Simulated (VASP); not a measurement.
These are PBEsol GGA, VASP's PBE PAW potentials (set 64) (plane waves; VASP) settings.

VASP ran on this input.

### INCAR
```
GGA = PS
LREAL = .FALSE.   ! projection in real space or not
SIGMA = 0.05   ! width (eV)
ISMEAR = 0
NELM = 100
LASPH = .TRUE.   ! aspherical one-centre terms
NSW = 40
EDIFFG = -0.01   ! ionic stop
EDIFF = 1E-7   ! SCF stop (eV)
ALGO = Normal   ! blocked Davidson
LMAXMIX = 4   ! l cut-off of mixed one-centre charges
LWAVE = .FALSE.
IBRION = 2   ! conjugate gradients
LCHARG = .FALSE.
ENCUT = 480
SYSTEM = ZrSe2
PREC = Accurate
PSTRESS = 100   ! kbar
ISIF = 3   ! ions, shape and volume
```

File KPOINTS:
```
Automatic mesh
0
Gamma
6 6 4
0 0 0
```

**POSCAR**
```
ZrSe2
1
    1.8695412819    -3.2381407091    -0.0000000000
    1.8695412819     3.2381407091     0.0000000000
   -0.0000000000    -0.0000000000     6.1464844399
Zr Se
1 2
Direct
  0.0000000000   0.0000000000   0.0000000000
  0.3333330000   0.6666670000   0.2576312751
  0.6666670000   0.3333330000   0.7423687249
```

POTCAR, in this order: Zr_sv Se (PBE.64 set). Program: vasp_std.

Task: What will the output report for the number of irreducible k-points (NKPTS), number of bands (NBANDS), largest plane-wave count, number of space-group operations, FFT grid (NGX, NGY, NGZ)?

Result: 
```yaml
number of irreducible k-points (NKPTS): 24
number of bands (NBANDS): 16
largest_plane_wave_count: 1798
number_of_space_group_operations: 12
FFT grid (NGX, NGY, NGZ): 28 × 28 × 48
```

The compound is ZrSe2 in the 1T layered structure. This run relaxes it under an external pressure of 10 GPa. Symmetry was kept, so distortions that lower it aren't found. The k-mesh is coarse (spacing up to 0.34 per Å, 2π included), so the relaxed cell and its energy may not be converged in it. The counts above are fixed by the setup and don't carry such an error.
